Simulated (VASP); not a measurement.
# LuBi (P6_3/mmc) in VASP: a series of runs

LuBi is run at these levels: PBEsol; tasks: single point.

Everything below comes from runs of VASP 6.6.1. Logs are shortened: lines on timing, memory, paths and dates and some standing lists are left out, and cuts for length are marked.

## (1) The cell of the first run

The structure is hexagonal, space group P6_3/mmc (No. 194). Conventional cell: a = 4.333 Å, b = 4.333 Å, c = 7.259 Å, α = 90.00°, β = 90.00°, γ = 120.00°. Within 4.1 Å of Lu (site symmetry -3m) lie 6 Bi at 3.09 Å and 2 Lu at 3.63 Å. Bi (site symmetry -6m2) has 6 Lu at 3.09 Å within 4.1 Å.

## (2) Single point, PBEsol

The input, INCAR:

```
PREC = Accurate
ENCUT = 520
EDIFF = 1E-6
ISMEAR = 0
SIGMA = 0.05
LREAL = False
LASPH = True
NELM = 100
ALGO = Normal
ISIF = 2
LWAVE = False
LCHARG = True
GGA = PS
LELF = True
LVHAR = True
NBANDS = 48
```

The input, KPOINTS:

```
regular mesh
0
Gamma
  8 8 6
```

The input, POSCAR:

```
LuBi
1.0
    4.3329667939      0.0000000000      0.0000000000
   -2.1664833969      3.7524593173      0.0000000000
    0.0000000000      0.0000000000      7.2586646288
Lu Bi
2 2
Direct
    0.0000000000      0.0000000000      0.0000000000
    0.0000000000      0.0000000000      0.5000000000
    0.3333333333      0.6666666667      0.2500000000
    0.6666666667      0.3333333333      0.7500000000
```

Potentials or basis: VASP PAW PBE potentials, release 64 (Lu, Bi_d).

Command:

```
> cat potpaw_PBE.64/Lu/POTCAR potpaw_PBE.64/Bi_d/POTCAR > POTCAR
> mpirun -np 1 vasp_std > vasp.out
```

OUTCAR:

```text
PREC = Accurate
   ENCUT = 520
   EDIFF = 1E-6
   ISMEAR = 0
   LREAL = False
   LASPH = True
   NELM = 100
   ISIF = 2
   GGA = PS

 ion  position               nearest neighbor table
   1  0.000  0.000  0.000-   3 3.09   4 3.09   3 3.09   4 3.09   4 3.09   3 3.09   2 3.63   2 3.63

   2  0.000  0.000  0.500-   3 3.09   4 3.09   3 3.09   4 3.09   4 3.09   3 3.09   1 3.63   1 3.63

   3  0.333  0.667  0.250-   1 3.09   2 3.09   1 3.09   2 3.09   1 3.09   2 3.09
   4  0.667  0.333  0.750-   1 3.09   2 3.09   1 3.09   2 3.09   1 3.09   2 3.09

  LATTYP: Found a hexagonal cell.
 ALAT       =     4.3329667939
 C/A-ratio  =     1.6752181528

  Lattice vectors:

 A1 = (   4.3329667939,   0.0000000000,   0.0000000000)
 A2 = (  -2.1664833969,   3.7524593173,   0.0000000000)
 A3 = (   0.0000000000,   0.0000000000,   7.2586646288)

Analysis of symmetry for initial positions (statically):
=====================================================================
 Subroutine PRICEL returns:
 Original cell was already a primitive cell.

 Routine SETGRP: Setting up the symmetry group for a
 hexagonal supercell.

 Subroutine GETGRP returns: Found 24 space group operations
 (whereof 12 operations were pure point group operations)
 out of a pool of 24 trial point group operations.

The static configuration has the point symmetry D_3d.
 The point group associated with its full space group is D_6h.

Analysis of symmetry for dynamics (positions and initial velocities):
=====================================================================
 Subroutine PRICEL returns:
 Original cell was already a primitive cell.

 Routine SETGRP: Setting up the symmetry group for a
 hexagonal supercell.

 Subroutine GETGRP returns: Found 24 space group operations
 (whereof 12 operations were pure point group operations)
 out of a pool of 24 trial point group operations.

The dynamic configuration has the point symmetry D_3d.
 The point group associated with its full space group is D_6h.

 Subroutine INISYM returns: Found 24 space group operations
 (whereof 12 operations are pure point group operations),
 and found     1 'primitive' translations

----------------------------------------------------------------------------------------

                                     Primitive cell

  volume of cell :     118.0207

  direct lattice vectors                    reciprocal lattice vectors
     4.332966794  0.000000000  0.000000000     0.230788752  0.133245948  0.000000000
    -2.166483397  3.752459317  0.000000000     0.000000000  0.266491896  0.000000000
     0.000000000  0.000000000  7.258664629     0.000000000  0.000000000  0.137766387

  length of vectors
     4.332966794  4.332966794  7.258664629     0.266491896  0.266491896  0.137766387

  position of ions in fractional coordinates (direct lattice)
     0.000000000  0.000000000  0.000000000
     0.000000000  0.000000000  0.500000000
     0.333333333  0.666666667  0.250000000
     0.666666667  0.333333333  0.750000000

  ion indices of the primitive-cell ions
   primitive index   ion index
                 1           1
                 2           2
                 3           3
                 4           4

----------------------------------------------------------------------------------------

 KPOINTS: regular mesh

Automatic generation of k-mesh.
 Grid dimensions read from file:
 generate k-points for:    8    8    6

 Generating k-lattice:

  Cartesian coordinates                     Fractional coordinates (reciprocal lattice)
     0.028848594  0.016655744  0.000000000     0.125000000  0.000000000  0.000000000
     0.000000000  0.033311487  0.000000000     0.000000000  0.125000000  0.000000000
     0.000000000  0.000000000  0.022961064     0.000000000  0.000000000  0.166666667

  Length of vectors
     0.033311487  0.033311487  0.022961064

  Shift w.r.t. Gamma in fractional coordinates (k-lattice)
     0.000000000  0.000000000  0.000000000

 Subroutine IBZKPT returns following result:
 ===========================================

 Found     40 irreducible k-points:

 Following reciprocal coordinates:
            Coordinates               Weight
  0.000000  0.000000  0.000000      1.000000
  0.125000  0.000000  0.000000      6.000000
  0.250000  0.000000  0.000000      6.000000
  0.375000  0.000000  0.000000      6.000000
  0.500000  0.000000  0.000000      3.000000
  0.125000  0.125000  0.000000      6.000000
[... 16 lines left out ...]
  0.250000  0.000000  0.333333     12.000000
  0.375000  0.000000  0.333333     12.000000
 [... further k-points ...]
   k-points           NKPTS =     40   k-points in BZ     NKDIM =     40   number of bands    NBANDS=     48
   number of dos      NEDOS =    301   number of ions     NIONS =      4
   total plane-waves  NPLWV =  55296
   dimension x,y,z NGX =    32 NGY =   32 NGZ =   54
   dimension x,y,z NGXF=    64 NGYF=   64 NGZF=  108
   ions per type =               2   2
   NGX,Y,Z   is equivalent  to a cutoff of  12.28, 12.28, 12.37 a.u.
   NGXF,Y,Z  is equivalent  to a cutoff of  24.56, 24.56, 24.74 a.u.
 SYSTEM =  unknown system
   PREC   = accura    normal or accurate (medium, high low for compatibility)
   ISTART =      0    job   : 0-new  1-cont  2-samecut
   ICHARG =      2    charge: 1-file 2-atom 10-const
   ISPIN  =      1    spin polarized calculation?
   LNONCOLLINEAR =      F non collinear calculations
   LSORBIT =      F    spin-orbit coupling
   LASPH  =      T    aspherical Exc in radial PAW
   ENCUT  =  520.0 eV  38.22 Ry    6.18 a.u.   8.06  8.06 13.50*2*pi/ulx,y,z
   NELM   =    100;   NELMIN=  2; NELMDL= -5     # of ELM steps
   EDIFF  = 0.1E-05   stopping-criterion for ELM
   LREAL  =      F    real-space projection
   EDIFFG = 0.1E-04   stopping-criterion for IOM
   NSW    =      0    number of steps for IOM
   IBRION =     -1    ionic relax: 0-MD 1-quasi-New 2-CG
   NFREE  =      0    steps in history (QN), initial steepest desc. (CG)
   ISIF   =      2    stress and relaxation
   ISYM   =      2    0-nonsym 1-usesym 2-fastsym
   POTIM  = 0.5000    time-step for ionic-motion
   TEBEG  =    0.0;   TEEND  =   0.0 temperature during run
   PSTRESS=    0.0 pullay stress
   NELECT =      80.0000    total number of electrons
   NUPDOWN=      -1.0000    fix difference up-down
   EMIN   =  10.00;   EMAX   =-10.00  energy-range for DOS
   EFERMI =   0.00;   METHOD = LEGACY
   ISMEAR =     0;   SIGMA  =   0.05  broadening in eV -4-tet -1-fermi 0-gaus
   EFERMI_NEDOS =   21; number of points for ismear=-14 and -15
   IALGO  =     38    algorithm
   IMIX   =      4    mixing-type and parameters
     AMIX     =   0.40;   BMIX     =  1.00
     AMIX_MAG =   1.60;   BMIX_MAG =  1.00
  volume/ion in A,a.u.               =      29.51       199.11
  Fermi-wavevector in a.u.,A,eV,Ry     =   1.438088  2.717592 28.138170  2.068097
  Thomas-Fermi vector in A             =   2.557094
   LORBIT       =      0    0 simple, 1 ext, 2 COOP (PROOUT), +10 PAW based schemes
   GGA     = PS    functional components
   LHFCALC =     F    Hartree Fock is set to
   AEXX    =    0.0000 exact exchange contribution
   IVDW    =     0    specifies the selected vdW correction
   LEPSILON=     F    determine dielectric tensor
   LRPA    =     F    only Hartree local field effects (RPA)
 non-spin polarized calculation
 Gauss-broadening in eV      SIGMA  =   0.05
  energy-cutoff  :      520.00
  volume of cell :      118.02
 maximum number of plane-waves:      3200
   NGX = 17   NGY = 17   NGZ = 27

 number of electron      80.0000016 magnetization

 Free energy of the ion-electron system (eV)
  ---------------------------------------------------
  ext. energy  EPLUGINS =         0.00000000
  ---------------------------------------------------
  free energy    TOTEN  =       -21.47910534 eV

  energy without entropy =      -21.47764749  energy(sigma->0) =      -21.47837642

 E-fermi :   4.9951     XC(G=0): -10.5511

 val. band max:        4.9848436016   @ k =   0.1250   0.0000   0.0000
 cond. band min:       5.0403891361   @ k =   0.1250   0.0000   0.1667
 fundamental gap:      0.0555455344
 Fermi energy:         4.9950546142

 k-point     1 :       0.0000    0.0000    0.0000
  band No.  band energies     occupation
      1     -51.6810      2.00000
      2     -51.6760      2.00000
      3     -22.3975      2.00000
      4     -22.3747      2.00000
      5     -22.3747      2.00000
      6     -22.3580      2.00000
[... 40 lines left out ...]
     47       8.2460      0.00000
     48       8.5068      0.00000

 k-point     2 :       0.1250    0.0000    0.0000
  band No.  band energies     occupation
      1     -51.6809      2.00000
      2     -51.6759      2.00000
      3     -22.3963      2.00000
      4     -22.3806      2.00000
      5     -22.3756      2.00000
      6     -22.3626      2.00000
[... 40 lines left out ...]
     47       8.7087      0.00000
     48       8.8011      0.00000

 k-point     3 :       0.2500    0.0000    0.0000
  band No.  band energies     occupation
      1     -51.6806      2.00000
      2     -51.6757      2.00000
      3     -22.3955      2.00000
      4     -22.3923      2.00000
      5     -22.3777      2.00000
      6     -22.3737      2.00000
[... 40 lines left out ...]
     47       9.1008      0.00000
     48       9.7378      0.00000

 k-point     4 :       0.3750    0.0000    0.0000
  band No.  band energies     occupation
      1     -51.6804      2.00000
      2     -51.6755      2.00000
      3     -22.4089      2.00000
      4     -22.3899      2.00000
      5     -22.3849      2.00000
      6     -22.3798      2.00000
[... 958 lines left out ...]
     47       8.1072      0.00000
     48       9.2443      0.00000

 k-point    23 :       0.2500    0.0000    0.3333
  band No.  band energies     occupation
      1     -51.6794      2.00000
      2     -51.6769      2.00000
      3     -22.3895      2.00000
      4     -22.3791      2.00000
      5     -22.3744      2.00000
      6     -22.3679      2.00000
[... 40 lines left out ...]
     47       8.5006      0.00000
     48       9.4474      0.00000

 k-point    24 :       0.3750    0.0000    0.3333
  band No.  band energies     occupation
      1     -51.6792      2.00000
      2     -51.6767      2.00000
      3     -22.4027      2.00000
      4     -22.3908      2.00000
      5     -22.3772      2.00000
      6     -22.3719      2.00000
[... 40 lines left out ...]
     47       8.6431      0.00000
     48       9.1376      0.00000

 [... further k-points ...]

------------------------ aborting loop because EDIFF is reached ----------------------------------------

  FORCE on cell =-STRESS in cart. coord.  units (eV):
  Direction    XX          YY          ZZ          XY          YZ          ZX
  --------------------------------------------------------------------------------------
  -------------------------------------------------------------------------------------
  Total        0.0333381      0.0333381      0.0686423      0.0000000      0.0000000     -0.0000000
  in kB        0.4525785      0.4525785      0.9318466      0.0000000      0.0000000     -0.0000000
  external PRESSURE =       0.6123345 kB  Pullay stress =       0.0000000 kB

 VOLUME and BASIS-vectors are now :
 -----------------------------------------------------------------------------
  energy-cutoff  :      520.00
  volume of cell :      118.02
      direct lattice vectors                 reciprocal lattice vectors
     4.332966794  0.000000000  0.000000000     0.230788752  0.133245948  0.000000000
    -2.166483397  3.752459317  0.000000000     0.000000000  0.266491896  0.000000000
     0.000000000  0.000000000  7.258664629     0.000000000  0.000000000  0.137766387

 POSITION                                       TOTAL-FORCE (eV/Angst)
 -----------------------------------------------------------------------------------
      0.00000      0.00000      0.00000         0.000000      0.000000     -0.000000
      0.00000      0.00000      3.62933         0.000000      0.000000     -0.000000
     -0.00000      2.50164      1.81467         0.000000     -0.000000     -0.000000
      2.16648      1.25082      5.44400        -0.000000      0.000000      0.000000
 -----------------------------------------------------------------------------------
    total drift:                                0.000000     -0.000000      0.000000

  FREE ENERGIE OF THE ION-ELECTRON SYSTEM (eV)
  ---------------------------------------------------
  free  energy   TOTEN  =       -21.4791053402 eV

  energy  without entropy=      -21.4776474948  energy(sigma->0) =      -21.47837642
```

Wall time 2.8 min (1 thread of Intel Xeon Platinum 8259CL at 2.50GHz (Skylake/Cascade Lake), shared host); peak memory 0.35 GiB.

What came out:

* Free energy: -21.4791 eV
* Pressure: 0.1 GPa
* Band gap on the k mesh: zero (bands 40 and 41 overlap by 1.38 eV)

Levels at points of the mesh, in eV from the Fermi level:
```
           k point  band 38  band 39  band 40  band 41  band 42  band 43
(0.00, 0.00, 0.00)    -0.10     0.81     1.06     1.06     1.40     1.40
(0.50, 0.00, 0.00)    -2.03    -1.75    -0.74    -0.32     1.68     2.75
(0.00, 0.00, 0.50)    -0.84    -0.84    -0.84     1.53     1.53     1.99
(0.50, 0.00, 0.50)    -1.66    -1.29    -1.29     0.82     0.82     2.57
```

Caveat: the PAW data sets were made with another functional, which shifts forces and pressure a little; spin-orbit coupling is left out, which moves the levels of the heavy elements.

[end of part 1 of 2]
